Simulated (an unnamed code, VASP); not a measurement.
# TiTeSe: VASP beside the unnamed code

Wanted: the spread between two codes on one cell, functional and k mesh. The cell is taken from a series of runs on this material, whose earlier steps may have relaxed, scaled, displaced or heated it; both programs get it as it stands.

Calculated with the unnamed code; plane waves, with VASP 6.6.1 beside it; PBEsol.

## 1. The starting structure

The cell holds 3 atoms: 1 Ti, 1 Se and 1 Te. Cell: a = 3.570 Å, b = 3.651 Å, c = 30.000 Å, α = 90.0°, β = 90.0°, γ = 119.3°. Vacuum lies along c.

## 2. VASP: zone-centre phonons, PBEsol

Second derivatives magnify differences that forces hide, and they need a tight electronic threshold.

Lines of VASP's logs that name or quote its potential files are left out.

Contents of INCAR:

```
SYSTEM = TiTeSe
PREC = Accurate
ENCUT = 500
EDIFF = 1E-08
NELM = 120
ISMEAR = 1
SIGMA = 0.2
LREAL = .FALSE.
ALGO = Normal
GGA = PS
NBANDS = 18
LASPH = .TRUE.
LORBIT = 11
LWAVE = .FALSE.
LCHARG = .FALSE.
ISIF = 2
IBRION = 8
GGA_COMPAT = .FALSE.
NELMDL = -8
KPAR = 2
```

Contents of POSCAR:

```
TiTeSe
1.0
    3.5700281122      0.0000000000      0.0000000000
   -1.7850140561      3.1844870886      0.0000000000
    0.0000000000      0.0000000000     30.0000000000
Ti Se Te
1 1 1
Direct
    0.0004663467      0.0009326934      0.3370798636
    0.3307456959      0.6614913919      0.3836142824
    0.6687879574      0.3375759148      0.2759725205
```

Contents of KPOINTS:

```
Automatic mesh
0
Gamma
15 15 1
0 0 0
```

PAW data sets: Ti_sv, Se and Te (PBE family, release 64).

Run with:

```console
$ mpirun -np 2 vasp_std
```

Numbers of over 12 decimals in the logs are rounded to 6 here.

The program printed:

```text
[banner, memory and clock lines left out]
running    2 mpi-ranks, on    1 nodes
 distrk:  each k-point on    1 cores,    2 groups
 distr:  one band on    1 cores,    1 groups

 POSCAR found type information on POSCAR TiSeTe
 POSCAR found :  3 types and       3 ions
|                                                                             |
|               ----> ADVICE to this user running VASP <----                  |
|                                                                             |
|     You enforced a specific xc type in the INCAR file but a different       |
|     [... a line on the potential file left out ...]
|     I HOPE YOU KNOW WHAT YOU ARE DOING!                                     |
|                                                                             |

 LDA part: xc-table for (Slater+PW92), standard interpolation
 POSCAR, INCAR and KPOINTS ok, starting setup
 FFT: planning ... GRIDC
 FFT: planning ... GRID_SOFT
 FFT: planning ... GRID
 WAVECAR not read
 entering main loop
       N       E                     dE             d eps       ncg     rms          rms(c)
DAV:   1     0.159137163169E+03    0.15914E+03   -0.10165E+04  2824   0.956E+02
DAV:   2     0.136523080263E+01   -0.15777E+03   -0.15470E+03  3080   0.229E+02
DAV:   3    -0.199103685171E+02   -0.21276E+02   -0.21170E+02  4148   0.777E+01
DAV:   4    -0.209818110661E+02   -0.10714E+01   -0.10672E+01  3224   0.173E+01
DAV:   5    -0.210790641574E+02   -0.97253E-01   -0.97213E-01  3628   0.409E+00
DAV:   6    -0.210799955413E+02   -0.93138E-03   -0.93133E-03  3230   0.511E-01
DAV:   7    -0.210800233462E+02   -0.27805E-04   -0.27804E-04  3668   0.795E-02
DAV:   8    -0.210800235734E+02   -0.22723E-06   -0.22722E-06  3198   0.803E-03    0.127E+01
DAV:   9    -0.202532138915E+02    0.82681E+00   -0.35776E+01  2874   0.420E+01    0.126E+01
DAV:  10    -0.189250125330E+02    0.13282E+01   -0.31571E+01  3150   0.361E+01    0.596E+00
DAV:  11    -0.184502848964E+02    0.47473E+00   -0.17692E+00  2608   0.997E+00    0.204E+00
DAV:  12    -0.184353092248E+02    0.14976E-01   -0.63409E-01  3388   0.521E+00    0.155E+00
DAV:  13    -0.184143349229E+02    0.20974E-01   -0.21060E-01  2914   0.356E+00    0.582E-01
DAV:  14    -0.184130160600E+02    0.13189E-02   -0.25692E-02  2560   0.132E+00    0.303E-01
[...]
DAV:  26    -0.184127565457E+02   -0.76549E-05   -0.34800E-07  2690   0.327E-03    0.804E-04
DAV:  27    -0.184127591404E+02   -0.25948E-05   -0.47743E-08  2670   0.902E-04    0.617E-04
DAV:  28    -0.184127603107E+02   -0.11703E-05   -0.11502E-08  2342   0.420E-04    0.445E-04
DAV:  29    -0.184127613138E+02   -0.10031E-05   -0.32489E-08  2542   0.103E-03    0.196E-04
DAV:  30    -0.184127615224E+02   -0.20862E-06   -0.13879E-09  2202   0.284E-04    0.153E-04
DAV:  31    -0.184127616082E+02   -0.85731E-07    0.20938E-11  1976   0.105E-04    0.569E-05
DAV:  32    -0.184127616266E+02   -0.18414E-07    0.49736E-10  1680   0.849E-05    0.178E-05
DAV:  33    -0.184127616364E+02   -0.98044E-08    0.59951E-10  1406   0.431E-05
   1 F= -.18412762E+02 E0= -.18413070E+02  d E =0.923690E-03
 Linear response reoptimize wavefunctions to high precision
DAV:   1    -0.184127616399E+02   -0.35366E-08    0.63021E-10  1912   0.225E-05
DAV:   2    -0.184127616400E+02   -0.50932E-10    0.65139E-10  1446   0.827E-06
 Linear response DOF=           9
 Linear response progress:
  Degree of freedom:   1/  9
       N       E                     dE             d eps       ncg     rms          rms(c)
RMM:   1    -0.722841502952E+00   -0.72284E+00    0.12779E+01  4070   0.135E+02
RMM:   2    -0.683477666575E+00    0.39364E-01   -0.43320E-01  7161   0.523E+00    0.213E-01
RMM:   3    -0.680934320931E+00    0.25433E-02   -0.24809E-02  8100   0.113E+00    0.107E-01
RMM:   4    -0.681112046250E+00   -0.17773E-03   -0.15710E-02  9949   0.527E-01    0.344E-02
[...]
RMM:  11    -0.777666678074E-01   -0.33481E-07    0.10307E-06 10978   0.553E-04    0.276E-05
RMM:  12    -0.777665660664E-01    0.10174E-06   -0.43948E-07 11071   0.292E-04    0.184E-05
RMM:  13    -0.777665551100E-01    0.10956E-07   -0.27388E-08 10954   0.162E-04    0.743E-06
RMM:  14    -0.777665486099E-01    0.65001E-08   -0.24187E-07 11063   0.897E-05    0.624E-06
RMM:  15    -0.777665588000E-01   -0.10190E-07    0.26475E-09 10841   0.518E-05    0.193E-06
RMM:  16    -0.777665552116E-01    0.35884E-08   -0.67105E-08 10793   0.299E-05    0.150E-06
 first order change of Fermi-energy  -0.18065E-02
 force on displaced ion       2 direction 1 :  -4.571   0.015   0.004
 Linear response progress:
  Degree of freedom:   5/  9
       N       E                     dE             d eps       ncg     rms          rms(c)
RMM:   1    -0.833886845356E-01   -0.83389E-01    0.42090E-03  5611   0.153E+00
RMM:   2    -0.779183217768E-01    0.54704E-02   -0.53363E-03  4614   0.389E-01    0.831E-02
RMM:   3    -0.782506718878E-01   -0.33235E-03   -0.12250E-03  5296   0.144E-01    0.480E-02
RMM:   4    -0.786616330543E-01   -0.41096E-03   -0.35270E-04  4964   0.930E-02    0.259E-02
RMM:   5    -0.786873021595E-01   -0.25669E-04   -0.10277E-04  5090   0.554E-02    0.906E-03
RMM:   6    -0.786774313610E-01    0.98708E-05   -0.26267E-05  5907   0.235E-02    0.328E-03
[...]
RMM:  10    -0.119952873433E+00   -0.23695E-06    0.89689E-07  5324   0.272E-03    0.713E-04
RMM:  11    -0.119952940436E+00   -0.67003E-07    0.21289E-06  5828   0.145E-03    0.169E-04
RMM:  12    -0.119952565612E+00    0.37482E-06    0.19240E-07  5620   0.767E-04    0.122E-04
RMM:  13    -0.119952406746E+00    0.15887E-06    0.27655E-07  5821   0.414E-04    0.650E-05
RMM:  14    -0.119952378410E+00    0.28336E-07    0.15005E-07  5982   0.216E-04    0.546E-05
RMM:  15    -0.119952301316E+00    0.77094E-07    0.14329E-07  5344   0.170E-04    0.242E-05
RMM:  16    -0.119952343798E+00   -0.42483E-07    0.21730E-07  5685   0.980E-05    0.257E-05
RMM:  17    -0.119952358911E+00   -0.15113E-07    0.93038E-08  5950   0.540E-05    0.176E-05
RMM:  18    -0.119952376237E+00   -0.17325E-07    0.55270E-08  5723   0.361E-05    0.396E-06
RMM:  19    -0.119952397211E+00   -0.20975E-07    0.33978E-08  5366   0.271E-05    0.647E-06
RMM:  20    -0.119952402783E+00   -0.55711E-08    0.17851E-08  5926   0.138E-05    0.265E-06
 first order change of Fermi-energy  -0.80097E+00
 force on displaced ion       2 direction 3 :   0.000   0.308  -7.651
 Linear response progress:
  Degree of freedom:   7/  9
       N       E                     dE             d eps       ncg     rms          rms(c)
RMM:   1    -0.405919390701E-01   -0.40592E-01   -0.30398E-03  9720   0.937E-01
RMM:   2    -0.387406724008E-01    0.18513E-02   -0.36235E-03  8367   0.303E-01    0.703E-02
RMM:   3    -0.388997382338E-01   -0.15907E-03   -0.78765E-04  9505   0.112E-01    0.401E-02
RMM:   4    -0.389542461332E-01   -0.54508E-04   -0.13304E-04 10183   0.434E-02    0.287E-02
RMM:   5    -0.390481786564E-01   -0.93933E-04   -0.32141E-05  8763   0.292E-02    0.601E-03
RMM:   6    -0.390466994270E-01    0.14792E-05   -0.11220E-05  9105   0.173E-02    0.378E-03
RMM:   7    -0.390420010614E-01    0.46984E-05   -0.34383E-06  9670   0.807E-03    0.137E-03
RMM:   8    -0.390394188626E-01    0.25822E-05   -0.12162E-06 10517   0.374E-03    0.451E-04
RMM:   9    -0.390391868403E-01    0.23202E-06   -0.21222E-06 10417   0.163E-03    0.190E-04
RMM:  10    -0.390391618268E-01    0.25013E-07    0.62739E-07 10741   0.811E-04    0.815E-05
RMM:  11    -0.390392470263E-01   -0.85200E-07   -0.39546E-07 10863   0.426E-04    0.382E-05
RMM:  12    -0.390392508848E-01   -0.38585E-08    0.40789E-07 10885   0.222E-04    0.121E-05
RMM:  13    -0.390392653126E-01   -0.14428E-07   -0.12669E-07 11049   0.122E-04    0.709E-06
RMM:  14    -0.390392675236E-01   -0.22110E-08    0.10082E-07 10981   0.639E-05    0.166E-06
RMM:  15    -0.390392693154E-01   -0.17919E-08   -0.39185E-08 10997   0.360E-05    0.192E-06
 first order change of Fermi-energy  -0.22145E-02
 force on displaced ion       3 direction 1 :  -2.580  -0.010   0.004
 Linear response progress:
  Degree of freedom:   8/  9
       N       E                     dE             d eps       ncg     rms          rms(c)
RMM:   1    -0.414424913891E-01   -0.41442E-01   -0.77594E-04  5498   0.945E-01
RMM:   2    -0.396009927005E-01    0.18415E-02   -0.38121E-03  4803   0.302E-01    0.677E-02
RMM:   3    -0.397593221067E-01   -0.15833E-03   -0.74164E-04  5275   0.111E-01    0.398E-02
RMM:   4    -0.398169698097E-01   -0.57648E-04   -0.13720E-04  5438   0.459E-02    0.287E-02
RMM:   5    -0.398889643208E-01   -0.71995E-04   -0.37784E-05  4778   0.393E-02    0.220E-02
RMM:   6    -0.399124253378E-01   -0.23461E-04   -0.17517E-05  4635   0.311E-02    0.324E-03
RMM:   7    -0.399093409803E-01    0.30844E-05   -0.61770E-06  5876   0.119E-02    0.196E-03
RMM:   8    -0.399053802981E-01    0.39607E-05   -0.35742E-06  5902   0.452E-03    0.494E-04
RMM:   9    -0.399053942985E-01   -0.14000E-07   -0.23058E-06  6178   0.201E-03    0.253E-04
RMM:  10    -0.399053465938E-01    0.47705E-07    0.82169E-07  6164   0.938E-04    0.186E-04
RMM:  11    -0.399054265223E-01   -0.79928E-07   -0.13112E-07  6131   0.520E-04    0.606E-05
RMM:  12    -0.399053747741E-01    0.51748E-07    0.42482E-07  6131   0.288E-04    0.223E-05
RMM:  13    -0.399054058902E-01   -0.31116E-07   -0.15323E-07  6264   0.160E-04    0.104E-05
RMM:  14    -0.399054139190E-01   -0.80288E-08    0.16167E-07  6287   0.883E-05    0.488E-06
RMM:  15    -0.399054213975E-01   -0.74785E-08   -0.49767E-08  6248   0.499E-05    0.238E-06
 first order change of Fermi-energy  -0.14100E-01
 force on displaced ion       3 direction 2 :   0.000  -2.618   0.178
 Linear response progress:
  Degree of freedom:   9/  9
       N       E                     dE             d eps       ncg     rms          rms(c)
RMM:   1    -0.859245501373E-01   -0.85925E-01    0.24489E-02  5459   0.118E+00
RMM:   2    -0.836627904713E-01    0.22618E-02   -0.49581E-03  4845   0.347E-01    0.113E-01
RMM:   3    -0.837939068859E-01   -0.13112E-03   -0.90128E-04  4696   0.178E-01    0.939E-02
RMM:   4    -0.837975902800E-01   -0.36834E-05   -0.33810E-04  4804   0.132E-01    0.599E-02
RMM:   5    -0.837980026991E-01   -0.41242E-06   -0.10852E-04  4875   0.682E-02    0.466E-02
RMM:   6    -0.838492911201E-01   -0.51288E-04   -0.50941E-05  4811   0.537E-02    0.113E-02
RMM:   7    -0.838471944111E-01    0.20967E-05   -0.20830E-05  5558   0.259E-02    0.597E-03
RMM:   8    -0.838477003644E-01   -0.50595E-06   -0.64624E-06  5939   0.126E-02    0.239E-03
RMM:   9    -0.838483339036E-01   -0.63354E-06   -0.94034E-06  6074   0.568E-03    0.264E-03
RMM:  10    -0.838477633275E-01    0.57058E-06   -0.21591E-06  6003   0.297E-03    0.417E-03
RMM:  11    -0.838496112045E-01   -0.18479E-05   -0.12124E-06  5170   0.292E-03    0.118E-03
RMM:  12    -0.838505081176E-01   -0.89691E-06   -0.12332E-06  5318   0.146E-03    0.290E-04
RMM:  13    -0.838511048734E-01   -0.59676E-06   -0.54869E-07  5822   0.658E-04    0.206E-04
RMM:  14    -0.838519488472E-01   -0.84397E-06   -0.41207E-07  5259   0.520E-04    0.286E-04
RMM:  15    -0.838520691385E-01   -0.12029E-06   -0.61079E-07  5435   0.294E-04    0.812E-05
RMM:  16    -0.838522737767E-01   -0.20464E-06   -0.19306E-07  5382   0.190E-04    0.337E-05
RMM:  17    -0.838524411827E-01   -0.16741E-06   -0.30015E-07  5464   0.120E-04    0.213E-05
RMM:  18    -0.838524851760E-01   -0.43993E-07   -0.16888E-07  5571   0.677E-05    0.795E-06
RMM:  19    -0.838524970464E-01   -0.11870E-07   -0.93800E-08  5858   0.414E-05    0.927E-06
RMM:  20    -0.838524900476E-01    0.69988E-08   -0.39549E-08  5873   0.238E-05    0.130E-05
 first order change of Fermi-energy  -0.72369E+00
 force on displaced ion       3 direction 3 :   0.000   0.172  -8.073
 Linear response finished
```

OUTCAR, selected parts (step 2):

```text
ion  position               nearest neighbor table
   1  0.000  0.001  0.337-   2 2.51   2 2.51   2 2.52   3 2.77   3 2.77   3 2.80
   2  0.331  0.661  0.384-   1 2.51   1 2.51   1 2.52
   3  0.669  0.338  0.276-   1 2.77   1 2.77   1 2.80

  LATTYP: Found a base centered orthorhombic cell.
 ALAT       =     3.5700281122
 B/A-ratio  =     1.7840123318
 C/A-ratio  =     8.4032951722

 Subroutine GETGRP returns: Found  2 space group operations
 (whereof  2 operations were pure point group operations)

The static configuration has the point symmetry C_1h.

 Found     64 irreducible k-points:

   k-points           NKPTS =     64   k-points in BZ     NKDIM =     64   number of bands    NBANDS=     18

   dimension x,y,z NGX =    28 NGY =   28 NGZ =  224
   dimension x,y,z NGXF=    56 NGYF=   56 NGZF=  448

   ENCUT  =  500.0 eV  36.75 Ry    6.06 a.u.   6.51  6.66 54.70*2*pi/ulx,y,z

   NELECT =      24.0000    total number of electrons

 k-points in reciprocal lattice and weights: Automatic mesh
   0.00000000  0.00000000  0.00000000       0.004
   0.06666667  0.00000000  0.00000000       0.018
   0.13333333  0.00000000  0.00000000       0.018
   0.20000000  0.00000000  0.00000000       0.018
   0.26666667  0.00000000  0.00000000       0.018
   0.33333333  0.00000000  0.00000000       0.018
   0.40000000  0.00000000  0.00000000       0.018
   0.46666667  0.00000000  0.00000000       0.018
   0.00000000  0.06666667  0.00000000       0.009
[...]
0.00000000  0.46666667  0.00000000       0.009
   0.06666667  0.46666667  0.00000000       0.009

 average (electrostatic) potential at core
       1 -84.0306       2 -60.6528       3 -96.5281

  Total       -0.2240054     -1.0258634      0.0640120      0.0000000     -0.0024818      0.0000000
  in kB       -1.0522932     -4.8191198      0.3007042      0.0000000     -0.0116588      0.0000000
  external PRESSURE =      -1.8569029 kB  Pullay stress =       0.0000000 kB

  energy-cutoff  :      500.00
  volume of cell :      341.06
      direct lattice vectors                 reciprocal lattice vectors
     3.570028112  0.000000000  0.000000000     0.280109839  0.157011156  0.000000000
    -1.785014056  3.184487089  0.000000000     0.000000000  0.314022313  0.000000000
     0.000000000  0.000000000 30.000000000     0.000000000  0.000000000  0.033333333

 POSITION                                       TOTAL-FORCE (eV/Angst)
 -----------------------------------------------------------------------------------
      0.00000      0.00297     10.11240         0.000000      0.000479     -0.000397
     -0.00000      2.10651     11.50843         0.000000     -0.001120      0.023739
      1.78501      1.07501      8.27918        -0.000000      0.000641     -0.023341
 -----------------------------------------------------------------------------------
    total drift:                                0.000000     -0.000023     -0.000189

 Eigenvectors and eigenvalues of the dynamical matrix
 ----------------------------------------------------

   1 f  =    9.225332 THz    57.964474 2PiTHz  307.723969 cm-1    38.152892 meV
             X         Y         Z           dx          dy          dz
      0.000000  0.002970 10.112396     0.000000   -0.056255    0.892442
     -0.000000  2.106511 11.508428     0.000000    0.030967   -0.362139
      1.785014  1.075006  8.279176    -0.000000    0.009983   -0.261111

   2 f  =    5.873690 THz    36.905482 2PiTHz  195.925206 cm-1    24.291619 meV
             X         Y         Z           dx          dy          dz
      0.000000  0.002970 10.112396    -0.000000    0.823395    0.061999
     -0.000000  2.106511 11.508428     0.000000   -0.558614    0.006512
      1.785014  1.075006  8.279176     0.000000   -0.064911   -0.043255

   3 f  =    5.713714 THz    35.900324 2PiTHz  190.588983 cm-1    23.630012 meV
             X         Y         Z           dx          dy          dz
      0.000000  0.002970 10.112396     0.820419    0.000000   -0.000000
     -0.000000  2.106511 11.508428    -0.569074   -0.000000   -0.000000
      1.785014  1.075006  8.279176    -0.055391   -0.000000   -0.000000

   4 f  =    4.735781 THz    29.755788 2PiTHz  157.968643 cm-1    19.585607 meV
             X         Y         Z           dx          dy          dz
      0.000000  0.002970 10.112396     0.000000   -0.044658    0.108594
     -0.000000  2.106511 11.508428     0.000000    0.002614    0.746964
      1.785014  1.075006  8.279176    -0.000000    0.025428   -0.653914

   5 f  =    3.134060 THz    19.691880 2PiTHz  104.540989 cm-1    12.961425 meV
             X         Y         Z           dx          dy          dz
      0.000000  0.002970 10.112396    -0.000000    0.358807    0.010741
     -0.000000  2.106511 11.508428    -0.000000    0.613773    0.020925
      1.785014  1.075006  8.279176     0.000000   -0.702443   -0.023680

   6 f  =    3.125343 THz    19.637112 2PiTHz  104.250236 cm-1    12.925376 meV
             X         Y         Z           dx          dy          dz
      0.000000  0.002970 10.112396     0.372077    0.000000    0.000000
     -0.000000  2.106511 11.508428     0.604937    0.000000    0.000000
      1.785014  1.075006  8.279176    -0.703996   -0.000000   -0.000000

   7 f/i=    0.000559 THz     0.003510 2PiTHz    0.018634 cm-1     0.002310 meV
             X         Y         Z           dx          dy          dz
      0.000000  0.002970 10.112396     0.000000   -0.428003   -0.070514
     -0.000000  2.106511 11.508428     0.000000   -0.549638   -0.090481
      1.785014  1.075006  8.279176     0.000000   -0.698770   -0.115207

   8 f/i=    0.002033 THz     0.012772 2PiTHz    0.067804 cm-1     0.008407 meV
             X         Y         Z           dx          dy          dz
      0.000000  0.002970 10.112396     0.434133    0.000000    0.000000
     -0.000000  2.106511 11.508428     0.556962    0.000000    0.000000
      1.785014  1.075006  8.279176     0.708041    0.000000    0.000000

   9 f/i=    0.004902 THz     0.030802 2PiTHz    0.163520 cm-1     0.020274 meV
             X         Y         Z           dx          dy          dz
      0.000000  0.002970 10.112396     0.000000    0.070232   -0.427577
     -0.000000  2.106511 11.508428     0.000000    0.090359   -0.549757
      1.785014  1.075006  8.279176     0.000000    0.115475   -0.698937

 ELASTIC MODULI CONTR FROM IONIC RELAXATION (kBar)
 Direction    XX          YY          ZZ          XY          YZ          ZX
 --------------------------------------------------------------------------------
 XX         -85.1542    -56.4884   -122.7391     -0.0000     41.0977      0.0000
 YY         -56.4884    -77.7342   -115.4677      0.0000    -33.3288     -0.0000
 ZZ        -122.7391   -115.4677   -225.5447     -0.0000      5.1966      0.0000
 XY          -0.0000      0.0000     -0.0000    -18.5517      0.0000     40.0865
 YZ          41.0977    -33.3288      5.1966      0.0000   -118.6966     -0.0000
 ZX           0.0000     -0.0000      0.0000     40.0865     -0.0000    -94.4095
 --------------------------------------------------------------------------------
```

This run has no spin polarisation, so a moment on Ti, if there is one, isn't seen. Energies printed during the response cycles are not total energies of the cell.

(Part 1 of 2 ends here.)

[Lines on the potential files, build, host, timing and source positions are cut from VASP's logs without a mark.]

[Logs are printed without paths, hosts, clocks, repeated set-up lines and the standing remarks that a program may print on its own settings, such as how far it seeks lower states.]

[Hosts, paths, dates, database ids (printed as entryN), source tags and the programs' standing remarks are cut or masked in the printed files.]

[VASP runs that did not converge can be left out without a line of their own.]
